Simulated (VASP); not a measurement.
HgS (zinc blende) is relaxed at rising pressure, each step from the one before. Symmetry mostly holds the structure type, and other phases were not tried. The mesh follows the cell, and a change of mesh leaves a small step in the series.

Given:

HgS is modelled in the cubic space group F-43m (No. 216), the zinc blende structure, Pearson symbol cF8. Conventional cell: a = b = c = 5.888 Å, α = β = γ = 90.00°. Hg on 4a is coordinated by 4 S at 2.550 Å (tetrahedral). S on 4d has 4 Hg at 2.550 Å (tetrahedral). (Neighbours: up to the widest gap in distance over summed covalent radii, below 1.35, at either atom; cation-cation and far metal-metal contacts left out.)
(The calculation used a cell of 2 atoms; values per cell refer to that cell.)

Method: PBEsol GGA, VASP's PBE PAW potentials (set 64) (plane waves; VASP). Run with 500 eV cut-off, 11×11×11 Γ-centred mesh, first-order Methfessel-Paxton smearing of 0.10 eV, potentials Hg S.

Unless said otherwise, spin-orbit coupling is left out, though it shifts the bands of the heavy elements here.

```
P (GPa)  V (Å³/atom)  H − H(0) (eV/atom)  space group  gap on the mesh (eV)    k-mesh
-------  -----------  ------------------  -----------  --------------------  --------
0              25.52               0.000        F-43m                  0.00  11×11×11
5              23.80               0.768        F-43m                  0.00  11×11×11
10               ___                 ___        F-43m                  0.00  11×11×11
20             20.86               2.843        F-43m                  0.00  11×11×11
30             19.64               4.105        F-43m                  0.00  12×12×12
45               ___                 ___        F-43m                  0.00  12×12×12
```

Task: Complete the blanks.

Result: 
- 45, V (Å³/atom): 18.31
- 45, H − H(0) (eV/atom): 5.879
- 10, V (Å³/atom): 22.58
- 10, H − H(0) (eV/atom): 1.491

Pressures at which the relaxation failed are left out.

The compound is HgS in the zinc blende structure, metacinnabar; cinnabar is the stable form.
